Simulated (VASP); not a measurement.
# MnPbO3 (Pm-3m) in VASP: single point with r2SCAN

Aim: the single point of MnPbO3 with r2SCAN.

All numbers are computed with VASP 6.6.1; they aren't measurements. Logs are shortened: lines on timing, memory, paths and dates and some standing lists are left out, and cuts for length are marked.

### 1 The cell of the first run

Symmetry: Pm-3m, No. 221, cubic system. The conventional cell has a = 3.860 Å, b = 3.860 Å, c = 3.860 Å, α = 90.00°, β = 90.00°, γ = 90.00°. Mn (site symmetry m-3m) has 6 O at 1.93 Å within 2.6 Å. O (site symmetry 4/mmm) has 2 Mn at 1.93 Å within 2.6 Å. Within 3.6 Å of Pb (site symmetry m-3m) lie 12 O at 2.73 Å and 8 Mn at 3.34 Å.

### 2 Single point, r2SCAN, collinear spin, ferromagnetic start

The input, POSCAR:

```
MnPbO3
1.0
    3.8603974400      0.0000000000      0.0000000000
    0.0000000000      3.8603974400      0.0000000000
    0.0000000000      0.0000000000      3.8603974400
Mn O Pb
1 3 1
Direct
    0.0000000000      0.0000000000      0.0000000000
    0.5000000000      0.0000000000      0.0000000000
    0.0000000000      0.5000000000      0.0000000000
    0.0000000000      0.0000000000      0.5000000000
    0.5000000000      0.5000000000      0.5000000000
```

The input, INCAR.step1:

```
PREC = Accurate
ENCUT = 520
ISMEAR = -1
SIGMA = 0.1
LREAL = False
LASPH = True
NELM = 150
ISPIN = 2
MAGMOM = 3 0 0 0 0
LMAXMIX = 4
NBANDS = 34
GGA = PE
ALGO = Normal
EDIFF = 1E-4
LWAVE = True
LCHARG = False
```

The input, INCAR.step2:

```
PREC = Accurate
ENCUT = 520
EDIFF = 1E-7
ISMEAR = -1
SIGMA = 0.1
LREAL = False
LASPH = True
NELM = 150
ALGO = Normal
ISIF = 2
LWAVE = False
LCHARG = False
ISPIN = 2
MAGMOM = 3 0 0 0 0
LORBIT = 11
LMAXMIX = 4
METAGGA = R2SCAN
LMIXTAU = True
NBANDS = 34
ISTART = 1
```

The input, KPOINTS:

```
Automatic mesh
0
Gamma
  6 6 6
```

Potentials or basis: VASP PAW PBE potentials, release 64 (Mn_pv, O, Pb_d).

Started as:

```bash
> cat potpaw_PBE.64/Mn_pv/POTCAR potpaw_PBE.64/O/POTCAR potpaw_PBE.64/Pb_d/POTCAR > POTCAR
> cp INCAR.step1 INCAR
> mpirun -np 1 vasp_std > vasp.out
> cp INCAR.step2 INCAR
> mpirun -np 1 vasp_std > vasp.out
```

OUTCAR:

```text
PREC = Accurate
   ENCUT = 520
   EDIFF = 1E-7
   ISMEAR = -1
   LREAL = False
   LASPH = True
   NELM = 150
   ISIF = 2
   ISPIN = 2
   LORBIT = 11
   METAGGA = R2SCAN
   ISTART = 1

 ion  position               nearest neighbor table
   1  0.000  0.000  0.000-   2 1.93   3 1.93   4 1.93   4 1.93   3 1.93   2 1.93   5 3.34   5 3.34
                             5 3.34   5 3.34   5 3.34   5 3.34   5 3.34   5 3.34
   2  0.500  0.000  0.000-   1 1.93   1 1.93   5 2.73   5 2.73   5 2.73   5 2.73
   3  0.000  0.500  0.000-   1 1.93   1 1.93   5 2.73   5 2.73   5 2.73   5 2.73
   4  0.000  0.000  0.500-   1 1.93   1 1.93   5 2.73   5 2.73   5 2.73   5 2.73
   5  0.500  0.500  0.500-   2 2.73   3 2.73   4 2.73   2 2.73   3 2.73   2 2.73   4 2.73   2 2.73
                             3 2.73   4 2.73   3 2.73   4 2.73   1 3.34   1 3.34   1 3.34   1 3.34

  LATTYP: Found a simple cubic cell.
 ALAT       =     3.8603974400

  Lattice vectors:

 A1 = (   3.8603974400,   0.0000000000,   0.0000000000)
 A2 = (   0.0000000000,   3.8603974400,   0.0000000000)
 A3 = (   0.0000000000,   0.0000000000,   3.8603974400)

Analysis of symmetry for initial positions (statically):
=====================================================================
 Subroutine PRICEL returns:
 Original cell was already a primitive cell.

 Routine SETGRP: Setting up the symmetry group for a
 simple cubic supercell.

 Subroutine GETGRP returns: Found 48 space group operations
 (whereof 48 operations were pure point group operations)
 out of a pool of 48 trial point group operations.

The static configuration has the point symmetry O_h .

Analysis of symmetry for dynamics (positions and initial velocities):
=====================================================================
 Subroutine PRICEL returns:
 Original cell was already a primitive cell.

 Routine SETGRP: Setting up the symmetry group for a
 simple cubic supercell.

 Subroutine GETGRP returns: Found 48 space group operations
 (whereof 48 operations were pure point group operations)
 out of a pool of 48 trial point group operations.

The dynamic configuration has the point symmetry O_h .

Analysis of structural, dynamic, and magnetic symmetry:
=====================================================================
 Subroutine PRICEL returns:
 Original cell was already a primitive cell.

 Routine SETGRP: Setting up the symmetry group for a
 simple cubic supercell.

 Subroutine GETGRP returns: Found 48 space group operations
 (whereof 48 operations were pure point group operations)
 out of a pool of 48 trial point group operations.

The overall configuration has the point symmetry O_h .

 Subroutine INISYM returns: Found 48 space group operations
 (whereof 48 operations are pure point group operations),
 and found     1 'primitive' translations

----------------------------------------------------------------------------------------

                                     Primitive cell

  volume of cell :      57.5302

  direct lattice vectors                    reciprocal lattice vectors
     3.860397440  0.000000000  0.000000000     0.259040686  0.000000000  0.000000000
     0.000000000  3.860397440  0.000000000     0.000000000  0.259040686  0.000000000
     0.000000000  0.000000000  3.860397440     0.000000000  0.000000000  0.259040686

  length of vectors
     3.860397440  3.860397440  3.860397440     0.259040686  0.259040686  0.259040686

  position of ions in fractional coordinates (direct lattice)
     0.000000000  0.000000000  0.000000000
     0.500000000  0.000000000  0.000000000
     0.000000000  0.500000000  0.000000000
     0.000000000  0.000000000  0.500000000
     0.500000000  0.500000000  0.500000000

  ion indices of the primitive-cell ions
   primitive index   ion index
                 1           1
                 2           2
                 3           3
                 4           4
                 5           5

----------------------------------------------------------------------------------------

 KPOINTS: Automatic mesh

Automatic generation of k-mesh.
 Grid dimensions read from file:
 generate k-points for:    6    6    6

 Generating k-lattice:

  Cartesian coordinates                     Fractional coordinates (reciprocal lattice)
     0.043173448  0.000000000  0.000000000     0.166666667  0.000000000  0.000000000
     0.000000000  0.043173448  0.000000000     0.000000000  0.166666667  0.000000000
     0.000000000  0.000000000  0.043173448     0.000000000  0.000000000  0.166666667

  Length of vectors
     0.043173448  0.043173448  0.043173448

  Shift w.r.t. Gamma in fractional coordinates (k-lattice)
     0.000000000  0.000000000  0.000000000

 Subroutine IBZKPT returns following result:
 ===========================================

 Found     20 irreducible k-points:

 Following reciprocal coordinates:
            Coordinates               Weight
  0.000000  0.000000  0.000000      1.000000
  0.166667  0.000000  0.000000      6.000000
  0.333333  0.000000  0.000000      6.000000
  0.500000  0.000000  0.000000      3.000000
  0.166667  0.166667  0.000000     12.000000
  0.333333  0.166667  0.000000     24.000000
[... 12 lines left out ...]
  0.500000  0.500000  0.333333      6.000000
  0.500000  0.500000  0.500000      1.000000
   k-points           NKPTS =     20   k-points in BZ     NKDIM =     20   number of bands    NBANDS=     34
   number of dos      NEDOS =    301   number of ions     NIONS =      5
   total plane-waves  NPLWV =  27000
   dimension x,y,z NGX =    30 NGY =   30 NGZ =   30
   dimension x,y,z NGXF=    60 NGYF=   60 NGZF=   60
   ions per type =               1   3   1
   NGX,Y,Z   is equivalent  to a cutoff of  12.92, 12.92, 12.92 a.u.
   NGXF,Y,Z  is equivalent  to a cutoff of  25.84, 25.84, 25.84 a.u.
 SYSTEM =  unknown system
   PREC   = accura    normal or accurate (medium, high low for compatibility)
   ISTART =      1    job   : 0-new  1-cont  2-samecut
   ICHARG =      0    charge: 1-file 2-atom 10-const
   ISPIN  =      2    spin polarized calculation?
   LNONCOLLINEAR =      F non collinear calculations
   LSORBIT =      F    spin-orbit coupling
   LASPH  =      T    aspherical Exc in radial PAW
   ENCUT  =  520.0 eV  38.22 Ry    6.18 a.u.   7.18  7.18  7.18*2*pi/ulx,y,z
   NELM   =    150;   NELMIN=  2; NELMDL=  0     # of ELM steps
   EDIFF  = 0.1E-06   stopping-criterion for ELM
   LREAL  =      F    real-space projection
   EDIFFG = 0.1E-05   stopping-criterion for IOM
   NSW    =      0    number of steps for IOM
   IBRION =     -1    ionic relax: 0-MD 1-quasi-New 2-CG
   NFREE  =      0    steps in history (QN), initial steepest desc. (CG)
   ISIF   =      2    stress and relaxation
   ISYM   =      2    0-nonsym 1-usesym 2-fastsym
   POTIM  = 0.5000    time-step for ionic-motion
   TEBEG  =    0.0;   TEEND  =   0.0 temperature during run
   PSTRESS=    0.0 pullay stress
   NELECT =      45.0000    total number of electrons
   NUPDOWN=      -1.0000    fix difference up-down
   EMIN   =  10.00;   EMAX   =-10.00  energy-range for DOS
   EFERMI =   0.00;   METHOD = LEGACY
   ISMEAR =    -1;   SIGMA  =   0.10  broadening in eV -4-tet -1-fermi 0-gaus
   EFERMI_NEDOS =   21; number of points for ismear=-14 and -15
   IALGO  =     38    algorithm
   IMIX   =      4    mixing-type and parameters
     AMIX     =   0.40;   BMIX     =  1.00
     AMIX_MAG =   1.60;   BMIX_MAG =  1.00
  volume/ion in A,a.u.               =      11.51        77.65
  Fermi-wavevector in a.u.,A,eV,Ry     =   1.508390  2.850444 30.956526  2.275240
  Thomas-Fermi vector in A             =   2.618851
   LORBIT       =     11    0 simple, 1 ext, 2 COOP (PROOUT), +10 PAW based schemes
   METAGGA = R2SCAN    functional components
   LHFCALC =     F    Hartree Fock is set to
   AEXX    =    0.0000 exact exchange contribution
   IVDW    =     0    specifies the selected vdW correction
   LEPSILON=     F    determine dielectric tensor
   LRPA    =     F    only Hartree local field effects (RPA)
 spin polarized calculation
  energy-cutoff  :      520.00
  volume of cell :       57.53
 maximum number of plane-waves:      1596
 NGX is ok and might be reduce to    30
   NGX = 15   NGY = 15   NGZ = 15

 number of electron      45.0000010 magnetization       3.0270847

 Free energy of the ion-electron system (eV)
  ---------------------------------------------------
  ext. energy  EPLUGINS =         0.00000000
  ---------------------------------------------------
  free energy    TOTEN  =       -97.17608174 eV

  energy without entropy =      -97.12882015  energy(sigma->0) =      -97.15245094

 E-fermi :   6.3708     XC(G=0): -12.6347

 val. band max:        6.3703741284   @ k =   0.5000   0.1667   0.1667
 cond. band min:       6.4132221160   @ k =   0.3333   0.1667   0.0000
 fundamental gap:      0.0428479876
 Fermi energy:         6.3708084208

 spin component 1

 k-point     1 :       0.0000    0.0000    0.0000
  band No.  band energies     occupation
      1     -46.3630      1.00000
      2     -46.3630      1.00000
      3     -46.3628      1.00000
      4     -13.4660      1.00000
      5     -11.8967      1.00000
      6     -11.8966      1.00000
[... 26 lines left out ...]
     33      22.2325      0.00000
     34      22.2325      0.00000

 k-point     2 :       0.1667    0.0000    0.0000
  band No.  band energies     occupation
      1     -46.3642      1.00000
      2     -46.3629      1.00000
      3     -46.3627      1.00000
      4     -13.3379      1.00000
      5     -11.9169      1.00000
      6     -11.8577      1.00000
[... 26 lines left out ...]
     33      22.3752      0.00000
     34      22.3752      0.00000
[... 627 lines left out ...]
     33      22.4594      0.00000
     34      24.7402      0.00000

 k-point    20 :       0.5000    0.5000    0.5000
  band No.  band energies     occupation
      1     -46.3673      1.00000
      2     -46.3673      1.00000
      3     -46.3671      1.00000
      4     -12.0673      1.00000
      5     -12.0673      1.00000
      6     -12.0673      1.00000
[... 26 lines left out ...]
     33      22.6977      0.00000
     34      26.6780      0.00000
 Fermi energy:         6.3708084208

 spin component 2

 k-point     1 :       0.0000    0.0000    0.0000
  band No.  band energies     occupation
      1     -41.9903      1.00000
      2     -41.9903      1.00000
      3     -41.9902      1.00000
      4     -13.4763      1.00000
      5     -11.9004      1.00000
      6     -11.9004      1.00000
[... 26 lines left out ...]
     33      22.8815      0.00000
     34      22.8815      0.00000

 k-point     2 :       0.1667    0.0000    0.0000
  band No.  band energies     occupation
      1     -41.9923      1.00000
      2     -41.9902      1.00000
      3     -41.9901      1.00000
      4     -13.3485      1.00000
      5     -11.9230      1.00000
      6     -11.8616      1.00000
[... 26 lines left out ...]
     33      22.9260      0.00000
     34      22.9322      0.00000
[... 627 lines left out ...]
     33      22.8707      0.00000
     34      24.8066      0.00000

 k-point    20 :       0.5000    0.5000    0.5000
  band No.  band energies     occupation
      1     -41.9975      1.00000
      2     -41.9975      1.00000
      3     -41.9974      1.00000
      4     -12.0840      1.00000
      5     -12.0840      1.00000
      6     -12.0840      1.00000
[... 26 lines left out ...]
     33      23.1206      0.00000
     34      26.7401      0.00000

------------------------ aborting loop because EDIFF is reached ----------------------------------------

  FORCE on cell =-STRESS in cart. coord.  units (eV):
  Direction    XX          YY          ZZ          XY          YZ          ZX
  --------------------------------------------------------------------------------------
  -------------------------------------------------------------------------------------
  Total       -0.7379913     -0.7379913     -0.7379913      0.0000000      0.0000000     -0.0000000
  in kB      -20.5525518    -20.5525518    -20.5525518      0.0000000      0.0000000     -0.0000000
  external PRESSURE =     -20.5525518 kB  Pullay stress =       0.0000000 kB

 VOLUME and BASIS-vectors are now :
 -----------------------------------------------------------------------------
  energy-cutoff  :      520.00
  volume of cell :       57.53
      direct lattice vectors                 reciprocal lattice vectors
     3.860397440  0.000000000  0.000000000     0.259040686  0.000000000  0.000000000
     0.000000000  3.860397440  0.000000000     0.000000000  0.259040686  0.000000000
     0.000000000  0.000000000  3.860397440     0.000000000  0.000000000  0.259040686

 POSITION                                       TOTAL-FORCE (eV/Angst)
 -----------------------------------------------------------------------------------
      0.00000      0.00000      0.00000         0.000000      0.000000      0.000000
      1.93020      0.00000      0.00000         0.000000      0.000000      0.000000
      0.00000      1.93020      0.00000         0.000000      0.000000      0.000000
      0.00000      0.00000      1.93020         0.000000      0.000000      0.000000
      1.93020      1.93020      1.93020         0.000000      0.000000      0.000000
 -----------------------------------------------------------------------------------
    total drift:                                0.000000     -0.000000      0.000000

  FREE ENERGIE OF THE ION-ELECTRON SYSTEM (eV)
  ---------------------------------------------------
  free  energy   TOTEN  =       -97.1760817355 eV

  energy  without entropy=      -97.1288201478  energy(sigma->0) =      -97.15245094

 total charge

# of ion       s       p       d       tot
------------------------------------------
    1        0.339   6.390   4.824  11.553
    2        1.576   3.447   0.000   5.023
    3        1.576   3.447   0.000   5.023
    4        1.576   3.447   0.000   5.023
    5        1.508   0.348   9.867  11.724
--------------------------------------------------
tot          6.576  17.078  14.691  38.346

 magnetization (x)

# of ion       s       p       d       tot
------------------------------------------
    1        0.007   0.013   2.988   3.008
    2        0.003  -0.021   0.000  -0.018
    3        0.003  -0.021   0.000  -0.018
    4        0.003  -0.021   0.000  -0.018
    5       -0.035   0.014   0.000  -0.021
--------------------------------------------------
tot         -0.018  -0.037   2.989   2.934
```

Run time: 5 min. Hardware: 1 thread of Intel Xeon Platinum 8488C (Sapphire Rapids), shared host; peak memory 0.23 GiB.

Results:

- Free energy: -97.1761 eV
- Pressure: -2.1 GPa
- Band gap on the k mesh: zero (filled and empty bands overlap)
- Net moment: 3.03 μB per cell
- Site moments: Mn +3.01; O -0.02; Pb -0.02 μB
- Valence electrons inside the program's atomic spheres: Mn 11.55; O 5.02; Pb 11.72

Caveat: the PAW data sets were made with another functional, which shifts forces and pressure a little; spin-orbit coupling is left out, which moves the levels of the heavy elements; a cell with one magnetic atom can't hold antiferromagnetic order, which such compounds often take; semilocal functionals often make such compounds metallic where correlation or magnetic order opens a gap, which also shifts bond lengths. With open d or f shells a metallic result of r2SCAN can be an artefact of self-interaction; +U or a hybrid may open a gap.
